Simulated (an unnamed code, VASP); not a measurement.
# Two plane-wave programs on CsIrF6

```
F Ir Cs
1.0
     3.99342    2.30561    2.75957
    -3.99342    2.30561    2.75957
     0.00000   -4.61120    2.75957
F Ir Cs
6 1 1
Cartesian
  -2.9052 1.2259 3.8722
  0.3910 -3.1289 3.8722
  2.5143 1.9030 3.8722
  2.9052 -1.2259 4.4065
  -0.3910 3.1289 4.4065
  -2.5143 -1.9030 4.4065
  0.0000 0.0000 0.0000
  0.0000 0.0000 4.1394
```

The cell was built by a generator and needn't be a form met in nature.

Alike in both runs: task single point; functional PBE; k mesh 4 × 4 × 4; occupations methfessel-paxton of order 1, width 0.0656 eV; no spin polarisation.

|  | VASP | unnamed code |
| --- | --- | --- |
| version | VASP 6.6.1 | unnamed code |
| potentials or method | VASP PAW PBE potentials, release 64 (F, Ir, Cs_sv) | PAW plane waves |
| plane-wave cutoff (eV) | 520 | 420 |
| valence electrons in the cell | 60 | 68 |

```csv
,VASP,unnamed code,unnamed code less VASP
gap on the k mesh at the Fermi level (eV),none,none,-
pressure (GPa),2.7,1.9,-0.86
largest component of the traceless stress (GPa),0.14,0.19,+0.050
rms of the force components (eV/Å),0.352,0.209,-0.1432
```

Atom by atom the forces differ by 0.143 eV/Å (rms over components). A gap of «none» marks a metal or a gap that the smearing closes. With one functional, cell and mesh, what is left measures potentials, basis and numerics. The two sets of potentials don't hold the same shells in valence. The unnamed code warned: «structure_snapped_to_symmetry».

Spin-orbit coupling is left out, which matters for the levels of Cs, Ir.

Cost of the runs:

- unnamed code: 4.8 s of wall time on 1 thread of an Intel Xeon Platinum 8488C (Sapphire Rapids), started by `dft run input.yaml --threads 1 --pin off --max-ram 2560MiB --backend cpu --events-out ev --progress --plain --runs-dir out`.

Each time is that of a single run on a host shared with other jobs, which can slow it. A run may also have computed things that aren't shown. The unnamed code was a development build.
